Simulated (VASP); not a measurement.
# CrBrCl (2H CrClBr monolayer) in VASP: further runs

CrBrCl (2H CrClBr monolayer) is run at these levels: PBE; tasks: single point.

Program: VASP 6.6.1. These are calculated values, not measurements. Logs are shortened: lines on timing, memory, paths and dates and some standing lists are left out, and cuts for length are marked.

**1. The cell of the first run**

The cell holds a slab with vacuum, 3 atoms: a = 3.185 Å, b = 3.185 Å, c = 16.230 Å, α = 90.00°, β = 90.00°, γ = 120.00°.

**2. Single point, PBE, collinear spin, ferromagnetic start**

INCAR reads:

```
PREC     = Accurate       # precision mode
ENCUT    = 520            # plane-wave cutoff, eV
EDIFF    = 1E-6           # SCF threshold, eV
ISMEAR   = -1             # smearing method
SIGMA    = 0.05           # smearing width, eV
LREAL    = F              # projectors in reciprocal space
LASPH    = T              # aspherical terms in the spheres
NELM     = 150            # most SCF steps
ALGO     = Normal         # electronic algorithm
ISIF     = 2              # what is computed and relaxed
LWAVE    = F              # write WAVECAR
LCHARG   = F              # write CHGCAR
ISPIN    = 2              # spin polarisation
MAGMOM   = 3 0 0          # initial moments
LORBIT   = 11             # projections on sites
LMAXMIX  = 4              # l up to which the mixer works
GGA      = PE             # functional
NBANDS   = 24             # bands
```

KPOINTS reads:

```
Automatic mesh
0
Gamma
  6 6 1
```

POSCAR reads:

```
CrBrCl
1.0
    3.1850000000      0.0000000000      0.0000000000
   -1.5925000000      2.7582910000      0.0000000000
    0.0000000000      0.0000000000     16.2300000000
Cr Cl Br
1 1 1
Direct
    0.0000000000      0.0000000000      0.5054931600
    0.3333333300      0.6666666700      0.5968131700
    0.3333333300      0.6666666700      0.3976936600
```

Potentials or basis: VASP PAW PBE potentials, release 64 (Cr_pv, Cl, Br).

Run with:

```bash
> cat potpaw_PBE.64/Cr_pv/POTCAR potpaw_PBE.64/Cl/POTCAR potpaw_PBE.64/Br/POTCAR > POTCAR
> mpirun -np 1 vasp_std > vasp.out
```

OUTCAR:

```text
PREC = Accurate
   ENCUT = 520
   EDIFF = 1E-6
   ISMEAR = -1
   LREAL = F
   LASPH = T
   NELM = 150
   ISIF = 2
   ISPIN = 2
   LORBIT = 11
   GGA = PE

 ion  position               nearest neighbor table
   1  0.000  0.000  0.505-   2 2.36   2 2.36   2 2.36   3 2.54   3 2.54   3 2.54
   2  0.333  0.667  0.597-   1 2.36   1 2.36   1 2.36
   3  0.333  0.667  0.398-   1 2.54   1 2.54   1 2.54

  LATTYP: Found a hexagonal cell.
 ALAT       =     3.1850000000
 C/A-ratio  =     5.0957613815

  Lattice vectors:

 A1 = (   3.1850000000,   0.0000000000,   0.0000000000)
 A2 = (  -1.5925000000,   2.7582910000,   0.0000000000)
 A3 = (   0.0000000000,   0.0000000000,  16.2300000000)

Analysis of symmetry for initial positions (statically):
=====================================================================
 Subroutine PRICEL returns:
 Original cell was already a primitive cell.

 Routine SETGRP: Setting up the symmetry group for a
 hexagonal supercell.

 Subroutine GETGRP returns: Found  6 space group operations
 (whereof  6 operations were pure point group operations)
 out of a pool of 24 trial point group operations.

The static configuration has the point symmetry C_3v.

Analysis of symmetry for dynamics (positions and initial velocities):
=====================================================================
 Subroutine PRICEL returns:
 Original cell was already a primitive cell.

 Routine SETGRP: Setting up the symmetry group for a
 hexagonal supercell.

 Subroutine GETGRP returns: Found  6 space group operations
 (whereof  6 operations were pure point group operations)
 out of a pool of 24 trial point group operations.

The dynamic configuration has the point symmetry C_3v.

Analysis of structural, dynamic, and magnetic symmetry:
=====================================================================
 Subroutine PRICEL returns:
 Original cell was already a primitive cell.

 Routine SETGRP: Setting up the symmetry group for a
 hexagonal supercell.

 Subroutine GETGRP returns: Found  6 space group operations
 (whereof  6 operations were pure point group operations)
 out of a pool of 24 trial point group operations.

The overall configuration has the point symmetry C_3v.

 Subroutine INISYM returns: Found  6 space group operations
 (whereof  6 operations are pure point group operations),
 and found     1 'primitive' translations

----------------------------------------------------------------------------------------

                                     Primitive cell

  volume of cell :     142.5831

  direct lattice vectors                    reciprocal lattice vectors
     3.185000000  0.000000000  0.000000000     0.313971743  0.181271664  0.000000000
    -1.592500000  2.758291000  0.000000000     0.000000000  0.362543328  0.000000000
     0.000000000  0.000000000 16.230000000     0.000000000  0.000000000  0.061614295

  length of vectors
     3.185000000  3.185000077 16.230000000     0.362543337  0.362543328  0.061614295

  position of ions in fractional coordinates (direct lattice)
     0.000000000  0.000000000  0.505493160
     0.333333330  0.666666670  0.596813170
     0.333333330  0.666666670  0.397693660

  ion indices of the primitive-cell ions
   primitive index   ion index
                 1           1
                 2           2
                 3           3

----------------------------------------------------------------------------------------

 KPOINTS: Automatic mesh

Automatic generation of k-mesh.
 Grid dimensions read from file:
 generate k-points for:    6    6    1

 Generating k-lattice:

  Cartesian coordinates                     Fractional coordinates (reciprocal lattice)
     0.052328624  0.030211944  0.000000000     0.166666667  0.000000000  0.000000000
     0.000000000  0.060423888  0.000000000     0.000000000  0.166666667  0.000000000
     0.000000000  0.000000000  0.061614295     0.000000000  0.000000000  1.000000000

  Length of vectors
     0.060423890  0.060423888  0.061614295

  Shift w.r.t. Gamma in fractional coordinates (k-lattice)
     0.000000000  0.000000000  0.000000000

 Subroutine IBZKPT returns following result:
 ===========================================

 Found      7 irreducible k-points:

 Following reciprocal coordinates:
            Coordinates               Weight
  0.000000  0.000000  0.000000      1.000000
  0.166667  0.000000  0.000000      6.000000
  0.333333 -0.000000  0.000000      6.000000
  0.500000 -0.000000  0.000000      3.000000
  0.166667  0.166667  0.000000      6.000000
  0.333333  0.166667  0.000000     12.000000
  0.333333  0.333333  0.000000      2.000000
   k-points           NKPTS =      7   k-points in BZ     NKDIM =      7   number of bands    NBANDS=     24
   number of dos      NEDOS =    301   number of ions     NIONS =      3
   total plane-waves  NPLWV =  72576
   dimension x,y,z NGX =    24 NGY =   24 NGZ =  126
   dimension x,y,z NGXF=    48 NGYF=   48 NGZF=  252
   ions per type =               1   1   1
   NGX,Y,Z   is equivalent  to a cutoff of  12.53, 12.53, 12.91 a.u.
   NGXF,Y,Z  is equivalent  to a cutoff of  25.05, 25.05, 25.81 a.u.
 SYSTEM =  unknown system
   PREC   = accura    normal or accurate (medium, high low for compatibility)
   ISTART =      0    job   : 0-new  1-cont  2-samecut
   ICHARG =      2    charge: 1-file 2-atom 10-const
   ISPIN  =      2    spin polarized calculation?
   LNONCOLLINEAR =      F non collinear calculations
   LSORBIT =      F    spin-orbit coupling
   LASPH  =      T    aspherical Exc in radial PAW
   ENCUT  =  520.0 eV  38.22 Ry    6.18 a.u.   5.92  5.92 30.18*2*pi/ulx,y,z
   NELM   =    150;   NELMIN=  2; NELMDL= -5     # of ELM steps
   EDIFF  = 0.1E-05   stopping-criterion for ELM
   LREAL  =      F    real-space projection
   EDIFFG = 0.1E-04   stopping-criterion for IOM
   NSW    =      0    number of steps for IOM
   IBRION =     -1    ionic relax: 0-MD 1-quasi-New 2-CG
   NFREE  =      0    steps in history (QN), initial steepest desc. (CG)
   ISIF   =      2    stress and relaxation
   ISYM   =      2    0-nonsym 1-usesym 2-fastsym
   POTIM  = 0.5000    time-step for ionic-motion
   TEBEG  =    0.0;   TEEND  =   0.0 temperature during run
   PSTRESS=    0.0 pullay stress
   NELECT =      26.0000    total number of electrons
   NUPDOWN=      -1.0000    fix difference up-down
   EMIN   =  10.00;   EMAX   =-10.00  energy-range for DOS
   EFERMI =   0.00;   METHOD = LEGACY
   ISMEAR =    -1;   SIGMA  =   0.05  broadening in eV -4-tet -1-fermi 0-gaus
   EFERMI_NEDOS =   21; number of points for ismear=-14 and -15
   IALGO  =     38    algorithm
   IMIX   =      4    mixing-type and parameters
     AMIX     =   0.40;   BMIX     =  1.00
     AMIX_MAG =   1.60;   BMIX_MAG =  1.00
  volume/ion in A,a.u.               =      47.53       320.73
  Fermi-wavevector in a.u.,A,eV,Ry     =   0.928346  1.754320 11.725862  0.861827
  Thomas-Fermi vector in A             =   2.054513
   LORBIT       =     11    0 simple, 1 ext, 2 COOP (PROOUT), +10 PAW based schemes
   GGA     = PE    functional components
   LHFCALC =     F    Hartree Fock is set to
   AEXX    =    0.0000 exact exchange contribution
   IVDW    =     0    specifies the selected vdW correction
   LEPSILON=     F    determine dielectric tensor
   LRPA    =     F    only Hartree local field effects (RPA)
 spin polarized calculation
  energy-cutoff  :      520.00
  volume of cell :      142.58
 maximum number of plane-waves:      3884
 NGX is ok and might be reduce to    24
   NGX = 11   NGY = 11   NGZ = 61

 number of electron      26.0000005 magnetization       2.4155301

 Free energy of the ion-electron system (eV)
  ---------------------------------------------------
  ext. energy  EPLUGINS =         0.00000000
  ---------------------------------------------------
  free energy    TOTEN  =       -13.81066282 eV

  energy without entropy =      -13.77609307  energy(sigma->0) =      -13.79337795

 E-fermi :  -0.0895     XC(G=0):  -4.6613

 val. band max:       -0.1094527739   @ k =   0.0000   0.0000   0.0000
 cond. band min:      -0.0440689150   @ k =   0.0000   0.0000   0.0000
 fundamental gap:      0.0653838589
 Fermi energy:        -0.0894536151

 spin component 1

 k-point     1 :       0.0000    0.0000    0.0000
  band No.  band energies     occupation
      1     -44.3952      1.00000
      2     -44.1448      1.00000
      3     -44.1448      1.00000
      4     -18.0781      1.00000
      5     -17.3647      1.00000
      6      -7.5498      1.00000
[... 16 lines left out ...]
     23       7.2713      0.00000
     24       8.1863      0.00000

 k-point     2 :       0.1667    0.0000    0.0000
  band No.  band energies     occupation
      1     -44.3918      1.00000
      2     -44.1643      1.00000
      3     -44.1495      1.00000
      4     -17.8183      1.00000
      5     -17.1124      1.00000
      6      -7.2076      1.00000
[... 16 lines left out ...]
     23       7.8262      0.00000
     24       8.1055      0.00000
[... 106 lines left out ...]
     23       8.1506      0.00000
     24       8.5685      0.00000

 k-point     7 :       0.3333    0.3333    0.0000
  band No.  band energies     occupation
      1     -44.3800      1.00000
      2     -44.2027      1.00000
      3     -44.1955      1.00000
      4     -16.7970      1.00000
      5     -15.8954      1.00000
      6      -6.8489      1.00000
[... 16 lines left out ...]
     23       9.2101      0.00000
     24       9.4574      0.00000
 Fermi energy:        -0.0894536151

 spin component 2

 k-point     1 :       0.0000    0.0000    0.0000
  band No.  band energies     occupation
      1     -42.3542      1.00000
      2     -41.6433      1.00000
      3     -41.6433      1.00000
      4     -18.0394      1.00000
      5     -17.3500      1.00000
      6      -7.3286      1.00000
[... 16 lines left out ...]
     23       8.4925      0.00000
     24       9.3486      0.00000

 k-point     2 :       0.1667    0.0000    0.0000
  band No.  band energies     occupation
      1     -42.3502      1.00000
      2     -41.6657      1.00000
      3     -41.6486      1.00000
      4     -17.7815      1.00000
      5     -17.0987      1.00000
      6      -6.9975      1.00000
[... 16 lines left out ...]
     23       8.3301      0.00000
     24       9.0657      0.00000
[... 106 lines left out ...]
     23       8.7276      0.00000
     24       8.9640      0.00000

 k-point     7 :       0.3333    0.3333    0.0000
  band No.  band energies     occupation
      1     -42.3361      1.00000
      2     -41.7100      1.00000
      3     -41.7007      1.00000
      4     -16.7722      1.00000
      5     -15.8877      1.00000
      6      -6.6527      1.00000
[... 16 lines left out ...]
     23       9.3851      0.00000
     24       9.7117      0.00000

------------------------ aborting loop because EDIFF is reached ----------------------------------------

  FORCE on cell =-STRESS in cart. coord.  units (eV):
  Direction    XX          YY          ZZ          XY          YZ          ZX
  --------------------------------------------------------------------------------------
  -------------------------------------------------------------------------------------
  Total        4.0514712      4.0514714      0.5487513      0.0000000     -0.0000000      0.0000000
  in kB       45.5255598     45.5255627      6.1662068      0.0000000     -0.0000000      0.0000000
  external PRESSURE =      32.4057764 kB  Pullay stress =       0.0000000 kB

 VOLUME and BASIS-vectors are now :
 -----------------------------------------------------------------------------
  energy-cutoff  :      520.00
  volume of cell :      142.58
      direct lattice vectors                 reciprocal lattice vectors
     3.185000000  0.000000000  0.000000000     0.313971743  0.181271664  0.000000000
    -1.592500000  2.758291000  0.000000000     0.000000000  0.362543328  0.000000000
     0.000000000  0.000000000 16.230000000     0.000000000  0.000000000  0.061614295

 POSITION                                       TOTAL-FORCE (eV/Angst)
 -----------------------------------------------------------------------------------
      0.00000      0.00000      8.20415         0.000000     -0.000000     -0.211678
     -0.00000      1.83886      9.68628         0.000000      0.000000      0.291843
     -0.00000      1.83886      6.45457        -0.000000      0.000000     -0.080164
 -----------------------------------------------------------------------------------
    total drift:                                0.000023     -0.000012     -0.000415

  FREE ENERGIE OF THE ION-ELECTRON SYSTEM (eV)
  ---------------------------------------------------
  free  energy   TOTEN  =       -13.8106628188 eV

  energy  without entropy=      -13.7760930732  energy(sigma->0) =      -13.79337795

 total charge

# of ion       s       p       d       tot
------------------------------------------
    1        0.232   6.229   4.222  10.683
    2        1.605   3.526   0.000   5.131
    3        1.625   3.238   0.051   4.915
--------------------------------------------------
tot          3.462  12.994   4.273  20.729

 magnetization (x)

# of ion       s       p       d       tot
------------------------------------------
    1        0.014   0.014   2.273   2.301
    2        0.002  -0.007   0.000  -0.005
    3        0.004  -0.016   0.007  -0.006
--------------------------------------------------
tot          0.019  -0.008   2.279   2.290
```

Run time: 1.7 min. Hardware: 1 thread of Intel Xeon Platinum 8259CL at 2.50GHz (Skylake/Cascade Lake), shared host; peak memory 0.3 GiB.

What came out:

```
Free energy                                           : -13.8107 eV
Largest force                                         : 0.292 eV/Å
Net moment                                            : 2.42 μB per cell
Site moments                                          : Cr +2.30; Cl -0.01; Br -0.01 μB
Valence electrons inside the program's atomic spheres : Cr 10.68; Cl 5.13; Br 4.92
```

Forces on the atoms (eV/Å):
```
Cr   0.000  0.000 -0.212
Cl   0.000  0.000  0.292
Br   0.000  0.000 -0.080
```

Levels at points of the mesh, in eV from the Fermi level:
Spin up:
```tsv
k point	band 11	band 12	band 13	band 14	band 15	band 16	band 17	band 18
(0.00, 0.00, 0.00)	-2.57	-1.85	-0.09	-0.09	0.05	0.05	2.96	3.89
(0.50, 0.00, 0.00)	-3.26	-2.15	-0.34	-0.33	0.57	0.65	3.63	5.46
```
Spin down:
```csv
k point,band 8,band 9,band 10,band 11,band 12,band 13,band 14,band 15,band 16,band 17
"(0.00, 0.00, 0.00)",-3.79,-3.79,-1.92,-1.92,-0.02,1.24,1.24,1.56,1.56,3.22
"(0.50, 0.00, 0.00)",-5.80,-4.57,-4.09,-3.08,-0.57,1.72,1.96,2.07,2.13,4.29
```

Caveat: the k points lie up to 0.38 Å⁻¹ apart; semilocal functionals often make such compounds metallic where correlation or magnetic order opens a gap, which also shifts bond lengths; only a ferromagnetic start was run, and an antiferromagnetic order may lie lower in energy.

**3. Single point, PBE, collinear spin, ferromagnetic start**

This run uses another cell than the first one, of 60.85 Å³/atom, 1.280 times its volume.

INCAR reads:

```
SYSTEM = CrBrCl
PREC = Accurate
ENCUT = 520
EDIFF = 1E-7
ISMEAR = -1
SIGMA = 0.05
LREAL = .False.
LASPH = .True.
NELM = 150
ALGO = Normal
ISIF = 2
LWAVE = .False.
LCHARG = .True.
ISPIN = 2
MAGMOM = 3 0 0
LORBIT = 11
LMAXMIX = 4
GGA = PE
LELF = .True.
LVHAR = .True.
NBANDS = 24
```

KPOINTS reads:

```
Automatic mesh
0
Gamma
  6 6 1
  0 0 0
```

POSCAR reads:

```
CrBrCl
1.0
    3.6038908211      0.0000000000      0.0000000000
   -1.8019454105      3.1210610035      0.0000000000
    0.0000000000      0.0000000000     16.2300000000
Cr Cl Br
1 1 1
Direct
    0.0000000000      0.0000000000      0.5040591053
    0.3333333333      0.6666666667      0.5962181297
    0.3333333333      0.6666666667      0.3997227550
```

Potentials or basis: VASP PAW PBE potentials, release 64 (Cr_pv, Cl, Br).

Run with:

```bash
> cat potpaw_PBE.64/Cr_pv/POTCAR potpaw_PBE.64/Cl/POTCAR potpaw_PBE.64/Br/POTCAR > POTCAR
> mpirun -np 1 vasp_std > vasp.out
```

It took 2.3 min on 1 thread of Intel Xeon Platinum 8259CL at 2.50GHz (Skylake/Cascade Lake), shared host; peak memory 0.38 GiB.

It converged, with:

| Item | Value |
| --- | --- |
| Free energy | -14.7053 eV |
| Largest force | 0.009 eV/Å |
| Band gap on the k mesh | zero (filled and empty bands overlap) |
| Net moment | 4.00 μB per cell |
| Site moments | Cr +3.66; Cl -0.01; Br -0.03 μB |
| Valence electrons inside the program's atomic spheres | Cr 10.41; Cl 5.11; Br 4.87 |

Forces in eV/Å, atoms in the order of the input:
```
Cr   0.000  0.000 -0.009
Cl   0.000  0.000  0.009
Br   0.000  0.000  0.000
```

Levels at points of the mesh, in eV from the Fermi level:
Spin up:
```tsv
k point	band 12	band 13	band 14	band 15	band 16	band 17	band 18	band 19
(0.00, 0.00, 0.00)	-1.45	-0.42	-0.42	-0.25	-0.25	2.30	4.56	4.85
(0.50, 0.00, 0.00)	-1.73	-0.82	-0.77	0.10	0.24	3.75	4.75	5.95
```
Spin down:
```
           k point  band 9  band 10  band 11  band 12  band 13  band 14
(0.00, 0.00, 0.00)   -3.06    -2.18    -2.18     1.85     2.09     2.09
(0.50, 0.00, 0.00)   -3.72    -2.91    -2.77     1.20     2.57     2.71
```

Caveat: semilocal functionals often make such compounds metallic where correlation or magnetic order opens a gap, which also shifts bond lengths; only a ferromagnetic start was run, and an antiferromagnetic order may lie lower in energy.
